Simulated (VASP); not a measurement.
# LuSi2 (P6/mmm) in VASP: a series of runs

The runs below take LuSi2 through single point, with PBEsol.

All numbers are computed with VASP 6.6.1; they aren't measurements. Logs are shortened: lines on timing, memory, paths and dates and some standing lists are left out, and cuts for length are marked.

**1. The cell of the first run**

It takes space group P6/mmm (No. 191, hexagonal). Conventional cell: a = 4.042 Å, b = 4.042 Å, c = 3.706 Å, α = 90.00°, β = 90.00°, γ = 120.00°. Within 4.1 Å of Lu (site symmetry 6/mmm) lie 12 Si at 2.98 Å and 8 Lu at 3.71 to 4.04 Å. Within 3.1 Å of Si (site symmetry -6m2) lie 3 Si at 2.33 Å and 6 Lu at 2.98 Å.

**2. Single point, PBEsol**

File INCAR:

```
PREC = Accurate
ENCUT = 520
EDIFF = 1E-6
ISMEAR = -1
SIGMA = 0.05
LREAL = F
LASPH = T
NELM = 80
ALGO = Normal
ISIF = 2
LWAVE = F
LCHARG = T
GGA = PS
LELF = T
LVHAR = T
NBANDS = 24
```

File KPOINTS:

```
Automatic mesh
0
Gamma
  6 6 5
```

File POSCAR:

```
LuSi2
1.0
    4.0420490089      0.0000000000      0.0000000000
   -2.0210245044      3.5005171250      0.0000000000
    0.0000000000      0.0000000000      3.7060256691
Lu Si
1 2
Direct
    0.0000000000      0.0000000000      0.0000000000
    0.3333333333      0.6666666667      0.5000000000
    0.6666666667      0.3333333333      0.5000000000
```

Potentials or basis: VASP PAW PBE potentials, release 64 (Lu, Si).

Launch:

```
> cat potpaw_PBE.64/Lu/POTCAR potpaw_PBE.64/Si/POTCAR > POTCAR
> mpirun -np 1 vasp_std > vasp.out
```

OUTCAR:

```text
PREC = Accurate
   ENCUT = 520
   EDIFF = 1E-6
   ISMEAR = -1
   LREAL = F
   LASPH = T
   NELM = 80
   ISIF = 2
   GGA = PS

 ion  position               nearest neighbor table
   1  0.000  0.000  0.000-   2 2.98   3 2.98   2 2.98   3 2.98   2 2.98   2 2.98   3 2.98   3 2.98
                             3 2.98   3 2.98   2 2.98   2 2.98
   2  0.333  0.667  0.500-   3 2.33   3 2.33   3 2.33   1 2.98   1 2.98   1 2.98   1 2.98   1 2.98
                             1 2.98
   3  0.667  0.333  0.500-   2 2.33   2 2.33   2 2.33   1 2.98   1 2.98   1 2.98   1 2.98   1 2.98
                             1 2.98

  LATTYP: Found a hexagonal cell.
 ALAT       =     4.0420490089
 C/A-ratio  =     0.9168680689

  Lattice vectors:

 A1 = (   4.0420490089,   0.0000000000,   0.0000000000)
 A2 = (  -2.0210245044,   3.5005171250,   0.0000000000)
 A3 = (   0.0000000000,   0.0000000000,   3.7060256691)

Analysis of symmetry for initial positions (statically):
=====================================================================
 Subroutine PRICEL returns:
 Original cell was already a primitive cell.

 Routine SETGRP: Setting up the symmetry group for a
 hexagonal supercell.

 Subroutine GETGRP returns: Found 24 space group operations
 (whereof 24 operations were pure point group operations)
 out of a pool of 24 trial point group operations.

The static configuration has the point symmetry D_6h.

Analysis of symmetry for dynamics (positions and initial velocities):
=====================================================================
 Subroutine PRICEL returns:
 Original cell was already a primitive cell.

 Routine SETGRP: Setting up the symmetry group for a
 hexagonal supercell.

 Subroutine GETGRP returns: Found 24 space group operations
 (whereof 24 operations were pure point group operations)
 out of a pool of 24 trial point group operations.

The dynamic configuration has the point symmetry D_6h.

 Subroutine INISYM returns: Found 24 space group operations
 (whereof 24 operations are pure point group operations),
 and found     1 'primitive' translations

----------------------------------------------------------------------------------------

                                     Primitive cell

  volume of cell :      52.4375

  direct lattice vectors                    reciprocal lattice vectors
     4.042049009  0.000000000  0.000000000     0.247399276  0.142836039  0.000000000
    -2.021024504  3.500517125  0.000000000     0.000000000  0.285672078  0.000000000
     0.000000000  0.000000000  3.706025669     0.000000000  0.000000000  0.269830835

  length of vectors
     4.042049009  4.042049009  3.706025669     0.285672078  0.285672078  0.269830835

  position of ions in fractional coordinates (direct lattice)
     0.000000000  0.000000000  0.000000000
     0.333333333  0.666666667  0.500000000
     0.666666667  0.333333333  0.500000000

  ion indices of the primitive-cell ions
   primitive index   ion index
                 1           1
                 2           2
                 3           3

----------------------------------------------------------------------------------------

 KPOINTS: Automatic mesh

Automatic generation of k-mesh.
 Grid dimensions read from file:
 generate k-points for:    6    6    5

 Generating k-lattice:

  Cartesian coordinates                     Fractional coordinates (reciprocal lattice)
     0.041233213  0.023806006  0.000000000     0.166666667  0.000000000  0.000000000
     0.000000000  0.047612013  0.000000000     0.000000000  0.166666667  0.000000000
     0.000000000  0.000000000  0.053966167     0.000000000  0.000000000  0.200000000

  Length of vectors
     0.047612013  0.047612013  0.053966167

  Shift w.r.t. Gamma in fractional coordinates (k-lattice)
     0.000000000  0.000000000  0.000000000

 Subroutine IBZKPT returns following result:
 ===========================================

 Found     21 irreducible k-points:

 Following reciprocal coordinates:
            Coordinates               Weight
  0.000000  0.000000  0.000000      1.000000
  0.166667  0.000000  0.000000      6.000000
  0.333333  0.000000  0.000000      6.000000
  0.500000  0.000000  0.000000      3.000000
  0.166667  0.166667  0.000000      6.000000
  0.333333  0.166667  0.000000     12.000000
[... 13 lines left out ...]
  0.333333  0.166667  0.400000     24.000000
  0.333333  0.333333  0.400000      4.000000
   k-points           NKPTS =     21   k-points in BZ     NKDIM =     21   number of bands    NBANDS=     24
   number of dos      NEDOS =    301   number of ions     NIONS =      3
   total plane-waves  NPLWV =  25200
   dimension x,y,z NGX =    30 NGY =   30 NGZ =   28
   dimension x,y,z NGXF=    60 NGYF=   60 NGZF=   56
   ions per type =               1   2
   NGX,Y,Z   is equivalent  to a cutoff of  12.34, 12.34, 12.56 a.u.
   NGXF,Y,Z  is equivalent  to a cutoff of  24.68, 24.68, 25.12 a.u.
 SYSTEM =  unknown system
   PREC   = accura    normal or accurate (medium, high low for compatibility)
   ISTART =      0    job   : 0-new  1-cont  2-samecut
   ICHARG =      2    charge: 1-file 2-atom 10-const
   ISPIN  =      1    spin polarized calculation?
   LNONCOLLINEAR =      F non collinear calculations
   LSORBIT =      F    spin-orbit coupling
   LASPH  =      T    aspherical Exc in radial PAW
   ENCUT  =  520.0 eV  38.22 Ry    6.18 a.u.   7.52  7.52  6.89*2*pi/ulx,y,z
   NELM   =     80;   NELMIN=  2; NELMDL= -5     # of ELM steps
   EDIFF  = 0.1E-05   stopping-criterion for ELM
   LREAL  =      F    real-space projection
   EDIFFG = 0.1E-04   stopping-criterion for IOM
   NSW    =      0    number of steps for IOM
   IBRION =     -1    ionic relax: 0-MD 1-quasi-New 2-CG
   NFREE  =      0    steps in history (QN), initial steepest desc. (CG)
   ISIF   =      2    stress and relaxation
   ISYM   =      2    0-nonsym 1-usesym 2-fastsym
   POTIM  = 0.5000    time-step for ionic-motion
   TEBEG  =    0.0;   TEEND  =   0.0 temperature during run
   PSTRESS=    0.0 pullay stress
   NELECT =      33.0000    total number of electrons
   NUPDOWN=      -1.0000    fix difference up-down
   EMIN   =  10.00;   EMAX   =-10.00  energy-range for DOS
   EFERMI =   0.00;   METHOD = LEGACY
   ISMEAR =    -1;   SIGMA  =   0.05  broadening in eV -4-tet -1-fermi 0-gaus
   EFERMI_NEDOS =   21; number of points for ismear=-14 and -15
   IALGO  =     38    algorithm
   IMIX   =      4    mixing-type and parameters
     AMIX     =   0.40;   BMIX     =  1.00
     AMIX_MAG =   1.60;   BMIX_MAG =  1.00
  volume/ion in A,a.u.               =      17.48       117.96
  Fermi-wavevector in a.u.,A,eV,Ry     =   1.402917  2.651129 26.778674  1.968177
  Thomas-Fermi vector in A             =   2.525631
   LORBIT       =      0    0 simple, 1 ext, 2 COOP (PROOUT), +10 PAW based schemes
   GGA     = PS    functional components
   LHFCALC =     F    Hartree Fock is set to
   AEXX    =    0.0000 exact exchange contribution
   IVDW    =     0    specifies the selected vdW correction
   LEPSILON=     F    determine dielectric tensor
   LRPA    =     F    only Hartree local field effects (RPA)
 non-spin polarized calculation
  energy-cutoff  :      520.00
  volume of cell :       52.44
 maximum number of plane-waves:      1428
   NGX = 15   NGY = 15   NGZ = 13

 number of electron      32.9999990 magnetization

 Free energy of the ion-electron system (eV)
  ---------------------------------------------------
  ext. energy  EPLUGINS =         0.00000000
  ---------------------------------------------------
  free energy    TOTEN  =       -17.90989899 eV

  energy without entropy =      -17.88920400  energy(sigma->0) =      -17.89955150

 E-fermi :   7.1330     XC(G=0): -11.4683

 val. band max:        6.9830029968   @ k =   0.1667   0.0000   0.4000
 cond. band min:       7.1433783610   @ k =   0.3333   0.0000   0.2000
 fundamental gap:      0.1603753642
 Fermi energy:         7.1330480319

 k-point     1 :       0.0000    0.0000    0.0000
  band No.  band energies     occupation
      1     -49.1932      2.00000
      2     -19.8772      2.00000
      3     -19.8772      2.00000
      4     -19.8391      2.00000
      5      -5.6561      2.00000
      6       1.8936      2.00000
[... 16 lines left out ...]
     23      11.7022      0.00000
     24      11.7022      0.00000

 k-point     2 :       0.1667    0.0000    0.0000
  band No.  band energies     occupation
      1     -49.1926      2.00000
      2     -19.9039      2.00000
      3     -19.8833      2.00000
      4     -19.8357      2.00000
      5      -5.2941      2.00000
      6       1.4788      2.00000
[... 16 lines left out ...]
     23      12.2224      0.00000
     24      12.2566      0.00000

 k-point     3 :       0.3333    0.0000    0.0000
  band No.  band energies     occupation
      1     -49.1915      2.00000
      2     -19.9564      2.00000
      3     -19.8954      2.00000
      4     -19.8289      2.00000
      5      -4.2695      2.00000
      6      -0.6120      2.00000
[... 16 lines left out ...]
     23      12.6301      0.00000
     24      13.3842      0.00000

 k-point     4 :       0.5000    0.0000    0.0000
  band No.  band energies     occupation
      1     -49.1909      2.00000
      2     -19.9823      2.00000
      3     -19.9015      2.00000
      4     -19.8255      2.00000
      5      -3.0370      2.00000
      6      -2.2269      2.00000
[... 16 lines left out ...]
     23      14.6637      0.00000
     24      14.8076      0.00000

 k-point     5 :       0.1667    0.1667    0.0000
  band No.  band energies     occupation
      1     -49.1918      2.00000
      2     -19.9384      2.00000
      3     -19.8975      2.00000
      4     -19.8306      2.00000
      5      -4.6005      2.00000
      6       0.1550      2.00000
[... 16 lines left out ...]
     23      12.1580      0.00000
     24      12.1851      0.00000

 k-point     6 :       0.3333    0.1667    0.0000
  band No.  band energies     occupation
      1     -49.1909      2.00000
      2     -19.9688      2.00000
      3     -19.9152      2.00000
      4     -19.8255      2.00000
      5      -3.3525      2.00000
      6      -1.5044      2.00000
[... 16 lines left out ...]
     23      13.3510      0.00000
     24      13.7706      0.00000
[... 298 lines left out ...]
 k-point    18 :       0.5000    0.0000    0.4000
  band No.  band energies     occupation
      1     -49.1873      2.00000
      2     -19.9719      2.00000
      3     -19.9547      2.00000
      4     -19.8836      2.00000
      5      -2.9780      2.00000
      6      -1.0033      2.00000
[... 16 lines left out ...]
     23      12.6127      0.00000
     24      14.6508      0.00000

 k-point    19 :       0.1667    0.1667    0.4000
  band No.  band energies     occupation
      1     -49.1881      2.00000
      2     -19.9825      2.00000
      3     -19.9154      2.00000
      4     -19.8796      2.00000
      5      -3.7518      2.00000
      6       0.6265      2.00000
[... 16 lines left out ...]
     23      13.1631      0.00000
     24      13.7484      0.00000

 k-point    20 :       0.3333    0.1667    0.4000
  band No.  band energies     occupation
      1     -49.1873      2.00000
      2     -19.9720      2.00000
      3     -19.9428      2.00000
      4     -19.8957      2.00000
      5      -2.9774      2.00000
      6      -0.9274      2.00000
[... 16 lines left out ...]
     23      12.4782      0.00000
     24      14.1308      0.00000

 k-point    21 :       0.3333    0.3333    0.4000
  band No.  band energies     occupation
      1     -49.1870      2.00000
      2     -19.9684      2.00000
      3     -19.9265      2.00000
      4     -19.9265      2.00000
      5      -2.0451      2.00000
      6      -2.0451      2.00000
[... 16 lines left out ...]
     23      12.9949      0.00000
     24      14.4001      0.00000

------------------------ aborting loop because EDIFF is reached ----------------------------------------

  FORCE on cell =-STRESS in cart. coord.  units (eV):
  Direction    XX          YY          ZZ          XY          YZ          ZX
  --------------------------------------------------------------------------------------
  -------------------------------------------------------------------------------------
  Total        0.1422323      0.1422323      0.1437252      0.0000000      0.0000000      0.0000000
  in kB        4.3457675      4.3457675      4.3913823      0.0000000      0.0000000      0.0000000
  external PRESSURE =       4.3609725 kB  Pullay stress =       0.0000000 kB

 VOLUME and BASIS-vectors are now :
 -----------------------------------------------------------------------------
  energy-cutoff  :      520.00
  volume of cell :       52.44
      direct lattice vectors                 reciprocal lattice vectors
     4.042049009  0.000000000  0.000000000     0.247399276  0.142836039  0.000000000
    -2.021024504  3.500517125  0.000000000     0.000000000  0.285672078  0.000000000
     0.000000000  0.000000000  3.706025669     0.000000000  0.000000000  0.269830835

 POSITION                                       TOTAL-FORCE (eV/Angst)
 -----------------------------------------------------------------------------------
      0.00000      0.00000      0.00000         0.000000      0.000000      0.000000
     -0.00000      2.33368      1.85301         0.000000      0.000000     -0.000000
      2.02102      1.16684      1.85301        -0.000000     -0.000000      0.000000
 -----------------------------------------------------------------------------------
    total drift:                                0.000000     -0.000000     -0.000000

  FREE ENERGIE OF THE ION-ELECTRON SYSTEM (eV)
  ---------------------------------------------------
  free  energy   TOTEN  =       -17.9098989926 eV

  energy  without entropy=      -17.8892040037  energy(sigma->0) =      -17.89955150
```

Run time: 13 s. Hardware: 1 thread of Intel Xeon 6975P-C (Granite Rapids), shared host; peak memory 0.18 GiB.

What came out:

- Free energy: -17.9099 eV
- Pressure: 0.4 GPa
- Band gap on the k mesh: zero (an odd number of electrons rules out a gap without spin polarisation)

Caveat: the PAW data sets were made with another functional, which shifts forces and pressure a little; spin-orbit coupling is left out, which moves the levels of the heavy elements.

**3. Single point, PBEsol**

This run uses another cell than the first one, of 17.30 Å³/atom.

File INCAR:

```
SYSTEM = LuSi2
PREC = Accurate
ENCUT = 520
EDIFF = 1E-7
ISMEAR = -1
SIGMA = 0.05
LREAL = .FALSE.
LASPH = .TRUE.
NELM = 100
ALGO = Normal
ISIF = 2
LWAVE = .FALSE.
LCHARG = .TRUE.
GGA = PS
LELF = .TRUE.
LVHAR = .TRUE.
NBANDS = 24
```

File KPOINTS:

```
Automatic mesh
0
G
  6 6 6
  0 0 0
```

File POSCAR:

```
LuSi2
1.0
    4.0285303494      0.0000000000      0.0000000000
   -2.0142651747      3.4888096225      0.0000000000
    0.0000000000      0.0000000000      3.6936308419
Lu Si
1 2
Direct
    0.0000000000      0.0000000000      0.0000000000
    0.3333333333      0.6666666667      0.5000000000
    0.6666666667      0.3333333333      0.5000000000
```

Potentials or basis: VASP PAW PBE potentials, release 64 (Lu, Si).

Launch:

```
> cat potpaw_PBE.64/Lu/POTCAR potpaw_PBE.64/Si/POTCAR > POTCAR
> mpirun -np 1 vasp_std > vasp.out
```

Run time: 20 s. Hardware: 1 thread of Intel Xeon 6975P-C (Granite Rapids), shared host; peak memory 0.19 GiB.

It converged, with:

```
Free energy            : -17.9156 eV
Pressure               : 1.4 GPa
Band gap on the k mesh : zero (an odd number of electrons rules out a gap without spin polarisation)
```

Stress tensor (GPa, compression positive):
```
1.53 0.00 0.00
0.00 1.53 0.00
0.00 0.00 1.17
```

Levels at points of the mesh, in eV from the Fermi level:
```csv
k point,band 14,band 15,band 16,band 17,band 18,band 19,band 20,band 21
"(0.00, 0.00, 0.00)",-3.96,-1.83,-1.65,-1.35,0.75,0.75,2.92,2.92
"(0.50, 0.00, 0.00)",-4.17,-3.29,-2.18,1.39,1.83,2.62,2.75,3.25
"(0.00, 0.00, 0.50)",-2.58,-2.58,-1.64,-1.64,0.09,0.32,0.32,2.26
"(0.50, 0.00, 0.50)",-4.94,-4.11,-3.92,-0.43,2.64,3.61,3.81,4.35
```

Caveat: the PAW data sets were made with another functional, which shifts forces and pressure a little; spin-orbit coupling is left out, which moves the levels of the heavy elements.

(Continued in part 2 of 2.)
